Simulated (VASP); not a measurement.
# WSeS in VASP: single point with PBEsol+D4

Aim: the single point of WSeS with PBEsol+D4.

Everything below comes from runs of VASP 6.6.1. Logs are shortened: lines on timing, memory, paths and dates and some standing lists are left out, and cuts for length are marked.

## 1. The structure

The cell holds a slab with vacuum, 3 atoms: a = 3.189 Å, b = 3.189 Å, c = 25.980 Å, α = 90.00°, β = 90.00°, γ = 120.00°.

The cell was built by a generator and needn't be a form met in nature.

## 2. Single point, PBEsol+D4

INCAR

```
ALGO     = Normal         # electronic algorithm
DIPOL    = 0.5 0.5 0.357
EDIFF    = 1E-7           # SCF threshold, eV
ENCUT    = 520            # plane-wave cutoff, eV
GGA      = PS             # functional
IDIPOL   = 3            
ISIF     = 2              # what is computed and relaxed
ISMEAR   = 0              # smearing method
IVDW     = 13             # dispersion correction
LASPH    = True           # aspherical terms in the spheres
LCHARG   = False          # write CHGCAR
LDIPOL   = True         
LREAL    = False          # projectors in reciprocal space
LWAVE    = False          # write WAVECAR
NBANDS   = 20             # bands
NELM     = 100            # most SCF steps
PREC     = Accurate       # precision mode
SIGMA    = 0.04           # smearing width, eV
```

KPOINTS

```
k-points
0
Gamma
  12 12 1
```

POSCAR

```
WSeS
1.0
    3.1894747405      0.0000000000      0.0000000000
   -1.5947373702      2.7621661500      0.0000000000
    0.0000000000      0.0000000000     25.9800000000
S W Se
1 1 1
Direct
    0.6666666667      0.3333333333      0.2959994289
    0.3333333333      0.6666666667      0.3551961855
    0.6666666667      0.3333333333      0.4209268392
```

Potentials or basis: VASP PAW PBE potentials, release 64 (S, W_sv, Se).

Run with:

```bash
$ cat potpaw_PBE.64/S/POTCAR potpaw_PBE.64/W_sv/POTCAR potpaw_PBE.64/Se/POTCAR > POTCAR
$ mpirun -np 1 vasp_std > vasp.out
```

OUTCAR:

```text
EDIFF = 1E-7
   ENCUT = 520
   GGA = PS
   ISIF = 2
   ISMEAR = 0
   IVDW = 13
   LASPH = True
   LREAL = False
   NELM = 100
   PREC = Accurate

 ion  position               nearest neighbor table
   1  0.667  0.333  0.296-   2 2.40   2 2.40   2 2.40
   2  0.333  0.667  0.355-   1 2.40   1 2.40   1 2.40   3 2.51   3 2.51   3 2.51
   3  0.667  0.333  0.421-   2 2.51   2 2.51   2 2.51

  LATTYP: Found a hexagonal cell.
 ALAT       =     3.1894747405
 C/A-ratio  =     8.1455418568

  Lattice vectors:

 A1 = (   3.1894747405,   0.0000000000,   0.0000000000)
 A2 = (  -1.5947373702,   2.7621661500,   0.0000000000)
 A3 = (   0.0000000000,   0.0000000000,  25.9800000000)

Analysis of symmetry for initial positions (statically):
=====================================================================
 Subroutine PRICEL returns:
 Original cell was already a primitive cell.

 Routine SETGRP: Setting up the symmetry group for a
 hexagonal supercell.

 Subroutine GETGRP returns: Found  6 space group operations
 (whereof  6 operations were pure point group operations)
 out of a pool of 24 trial point group operations.

The static configuration has the point symmetry C_3v.

Analysis of symmetry for dynamics (positions and initial velocities):
=====================================================================
 Subroutine PRICEL returns:
 Original cell was already a primitive cell.

 Routine SETGRP: Setting up the symmetry group for a
 hexagonal supercell.

 Subroutine GETGRP returns: Found  6 space group operations
 (whereof  6 operations were pure point group operations)
 out of a pool of 24 trial point group operations.

The dynamic configuration has the point symmetry C_3v.

 Subroutine INISYM returns: Found  6 space group operations
 (whereof  6 operations are pure point group operations),
 and found     1 'primitive' translations

----------------------------------------------------------------------------------------

                                     Primitive cell

  volume of cell :     228.8801

  direct lattice vectors                    reciprocal lattice vectors
     3.189474741  0.000000000  0.000000000     0.313531249  0.181017351  0.000000000
    -1.594737370  2.762166150  0.000000000     0.000000000  0.362034702  0.000000000
     0.000000000  0.000000000 25.980000000     0.000000000  0.000000000  0.038491147

  length of vectors
     3.189474741  3.189474740 25.980000000     0.362034702  0.362034702  0.038491147

  position of ions in fractional coordinates (direct lattice)
     0.666666667  0.333333333  0.295999429
     0.333333333  0.666666667  0.355196185
     0.666666667  0.333333333  0.420926839

  ion indices of the primitive-cell ions
   primitive index   ion index
                 1           1
                 2           2
                 3           3

----------------------------------------------------------------------------------------

 KPOINTS: k-points

Automatic generation of k-mesh.
 Grid dimensions read from file:
 generate k-points for:   12   12    1

 Generating k-lattice:

  Cartesian coordinates                     Fractional coordinates (reciprocal lattice)
     0.026127604  0.015084779  0.000000000     0.083333333  0.000000000  0.000000000
     0.000000000  0.030169559  0.000000000     0.000000000  0.083333333  0.000000000
     0.000000000  0.000000000  0.038491147     0.000000000  0.000000000  1.000000000

  Length of vectors
     0.030169559  0.030169559  0.038491147

  Shift w.r.t. Gamma in fractional coordinates (k-lattice)
     0.000000000  0.000000000  0.000000000

 Subroutine IBZKPT returns following result:
 ===========================================

 Found     19 irreducible k-points:

 Following reciprocal coordinates:
            Coordinates               Weight
  0.000000  0.000000  0.000000      1.000000
  0.083333  0.000000  0.000000      6.000000
  0.166667  0.000000  0.000000      6.000000
  0.250000  0.000000  0.000000      6.000000
  0.333333  0.000000  0.000000      6.000000
  0.416667 -0.000000  0.000000      6.000000
[... 11 lines left out ...]
  0.333333  0.250000  0.000000     12.000000
  0.333333  0.333333  0.000000      2.000000
   k-points           NKPTS =     19   k-points in BZ     NKDIM =     19   number of bands    NBANDS=     20
   number of dos      NEDOS =    301   number of ions     NIONS =      3
   total plane-waves  NPLWV = 112896
   dimension x,y,z NGX =    24 NGY =   24 NGZ =  196
   dimension x,y,z NGXF=    48 NGYF=   48 NGZF=  392
   ions per type =               1   1   1
   NGX,Y,Z   is equivalent  to a cutoff of  12.51, 12.51, 12.54 a.u.
   NGXF,Y,Z  is equivalent  to a cutoff of  25.02, 25.02, 25.08 a.u.
 SYSTEM =  unknown system
   PREC   = accura    normal or accurate (medium, high low for compatibility)
   ISTART =      0    job   : 0-new  1-cont  2-samecut
   ICHARG =      2    charge: 1-file 2-atom 10-const
   ISPIN  =      1    spin polarized calculation?
   LNONCOLLINEAR =      F non collinear calculations
   LSORBIT =      F    spin-orbit coupling
   LASPH  =      T    aspherical Exc in radial PAW
   ENCUT  =  520.0 eV  38.22 Ry    6.18 a.u.   5.93  5.93 48.31*2*pi/ulx,y,z
   NELM   =    100;   NELMIN=  2; NELMDL= -5     # of ELM steps
   EDIFF  = 0.1E-06   stopping-criterion for ELM
   LREAL  =      F    real-space projection
   EDIFFG = 0.1E-05   stopping-criterion for IOM
   NSW    =      0    number of steps for IOM
   IBRION =     -1    ionic relax: 0-MD 1-quasi-New 2-CG
   NFREE  =      0    steps in history (QN), initial steepest desc. (CG)
   ISIF   =      2    stress and relaxation
   ISYM   =      2    0-nonsym 1-usesym 2-fastsym
   POTIM  = 0.5000    time-step for ionic-motion
   TEBEG  =    0.0;   TEEND  =   0.0 temperature during run
   PSTRESS=    0.0 pullay stress
   NELECT =      26.0000    total number of electrons
   NUPDOWN=      -1.0000    fix difference up-down
   EMIN   =  10.00;   EMAX   =-10.00  energy-range for DOS
   EFERMI =   0.00;   METHOD = LEGACY
   ISMEAR =     0;   SIGMA  =   0.04  broadening in eV -4-tet -1-fermi 0-gaus
   EFERMI_NEDOS =   21; number of points for ismear=-14 and -15
   IALGO  =     38    algorithm
   IMIX   =      4    mixing-type and parameters
     AMIX     =   0.40;   BMIX     =  1.00
     AMIX_MAG =   1.60;   BMIX_MAG =  1.00
  volume/ion in A,a.u.               =      76.29       514.85
  Fermi-wavevector in a.u.,A,eV,Ry     =   0.792860  1.498288  8.552992  0.628627
  Thomas-Fermi vector in A             =   1.898682
   LORBIT       =      0    0 simple, 1 ext, 2 COOP (PROOUT), +10 PAW based schemes
   GGA     = PS    functional components
   LHFCALC =     F    Hartree Fock is set to
   AEXX    =    0.0000 exact exchange contribution
   IVDW    =    13    specifies the selected vdW correction
   LEPSILON=     F    determine dielectric tensor
   LRPA    =     F    only Hartree local field effects (RPA)
 non-spin polarized calculation
 Gauss-broadening in eV      SIGMA  =   0.04
  energy-cutoff  :      520.00
  volume of cell :      228.88
 maximum number of plane-waves:      6207
 NGX is ok and might be reduce to    24
   NGX = 11   NGY = 11   NGZ = 97

 dipolmoment           0.000000      0.000000      0.000015 electrons x Angstroem

 number of electron      26.0000001 magnetization

 dipolmoment           0.000000      0.000000     -0.033115 electrons x Angstroem

 Free energy of the ion-electron system (eV)
  ---------------------------------------------------
  ext. energy  EPLUGINS =         0.00000000
  ---------------------------------------------------
  free energy    TOTEN  =       -24.20954237 eV

  energy without entropy =      -24.20954237  energy(sigma->0) =      -24.20954237

 E-fermi :  -2.2187     XC(G=0):  -3.0819

 val. band max:       -2.5316203069   @ k =   0.3333   0.3333   0.0000
 cond. band min:      -0.7192140772   @ k =   0.1667   0.1667   0.0000
 fundamental gap:      1.8124062297
 Fermi energy:        -2.2187131974

 k-point     1 :       0.0000    0.0000    0.0000
  band No.  band energies     occupation
      1     -76.4002      2.00000
      2     -40.6900      2.00000
      3     -40.4961      2.00000
      4     -40.4961      2.00000
      5     -17.5218      2.00000
      6     -15.9378      2.00000
[... 12 lines left out ...]
     19       2.7448      0.00000
     20       2.9136      0.00000

 k-point     2 :       0.0833    0.0000    0.0000
  band No.  band energies     occupation
      1     -76.3991      2.00000
      2     -40.6858      2.00000
      3     -40.5186      2.00000
      4     -40.5013      2.00000
      5     -17.4051      2.00000
      6     -15.8848      2.00000
[... 12 lines left out ...]
     19       3.0014      0.00000
     20       3.0533      0.00000

 k-point     3 :       0.1667    0.0000    0.0000
  band No.  band energies     occupation
      1     -76.3961      2.00000
      2     -40.6744      2.00000
      3     -40.5797      2.00000
      4     -40.5155      2.00000
      5     -17.0704      2.00000
      6     -15.7339      2.00000
[... 12 lines left out ...]
     19       3.4498      0.00000
     20       3.4696      0.00000

 k-point     4 :       0.2500    0.0000    0.0000
  band No.  band energies     occupation
      1     -76.3920      2.00000
      2     -40.6622      2.00000
      3     -40.6586      2.00000
      4     -40.5349      2.00000
      5     -16.5663      2.00000
      6     -15.5108      2.00000
[... 314 lines left out ...]
 k-point    18 :       0.3333    0.2500    0.0000
  band No.  band energies     occupation
      1     -76.3823      2.00000
      2     -40.7670      2.00000
      3     -40.6686      2.00000
      4     -40.6216      2.00000
      5     -15.0401      2.00000
      6     -14.8259      2.00000
[... 12 lines left out ...]
     19       5.0419      0.00000
     20       6.3627      0.00000

 k-point    19 :       0.3333    0.3333    0.0000
  band No.  band energies     occupation
      1     -76.3817      2.00000
      2     -40.7410      2.00000
      3     -40.7083      2.00000
      4     -40.6195      2.00000
      5     -14.9432      2.00000
      6     -14.7689      2.00000
[... 12 lines left out ...]
     19       4.4214      0.00000
     20       6.6465      0.00000

------------------------ aborting loop because EDIFF is reached ----------------------------------------

 vacuum level on the upper side and lower side of the slab       (xc-potential included)        -0.370         0.319

  DFT-D4 for vdW energy calculation

  Edisp (eV):   -0.55532

  FORCE on cell =-STRESS in cart. coord.  units (eV):
  Direction    XX          YY          ZZ          XY          YZ          ZX
  --------------------------------------------------------------------------------------
  -------------------------------------------------------------------------------------
  Total       0.12594     0.12594     0.21179     0.00000     0.00000     0.00000
  in kB       0.88161     0.88161     1.48251     0.00000     0.00000     0.00000
  external pressure =        1.08 kB  Pullay stress =        0.00 kB

 VOLUME and BASIS-vectors are now :
 -----------------------------------------------------------------------------
  energy-cutoff  :      520.00
  volume of cell :      228.88
      direct lattice vectors                 reciprocal lattice vectors
     3.189474741  0.000000000  0.000000000     0.313531249  0.181017351  0.000000000
    -1.594737370  2.762166150  0.000000000     0.000000000  0.362034702  0.000000000
     0.000000000  0.000000000 25.980000000     0.000000000  0.000000000  0.038491147

 POSITION                                       TOTAL-FORCE (eV/Angst)
 -----------------------------------------------------------------------------------
      1.59474      0.92072      7.69007        -0.000000      0.000000     -0.022070
     -0.00000      1.84144      9.22800         0.000000     -0.000000     -0.089104
      1.59474      0.92072     10.93568        -0.000000      0.000000      0.111174
 -----------------------------------------------------------------------------------
    total drift:                                0.000000     -0.000000      0.000272

  FREE ENERGIE OF THE ION-ELECTRON SYSTEM (eV)
  ---------------------------------------------------
  free  energy   TOTEN  =       -24.7648573747 eV

  energy  without entropy=      -24.7648573747  energy(sigma->0) =      -24.76485737

 vacuum level on the upper side and lower side of the slab         2.510         3.206
```

Run time: 96 s. Hardware: 1 thread of AMD EPYC 9R45 (Zen 5), shared host; peak memory 0.34 GiB.

What came out:

* Free energy: -24.7649 eV
* Largest force: 0.111 eV/Å
* Band gap on the k mesh: 1.81 eV, indirect (least direct gap 1.90 eV)
* Dispersion energy per atom: -0.185 eV

Forces on the atoms (eV/Å):
```
S    0.000  0.000 -0.022
W    0.000  0.000 -0.089
Se   0.000  0.000  0.111
```

Caveat: the PAW data sets were made with another functional, which shifts forces and pressure a little; spin-orbit coupling is left out, which moves the levels of the heavy elements.
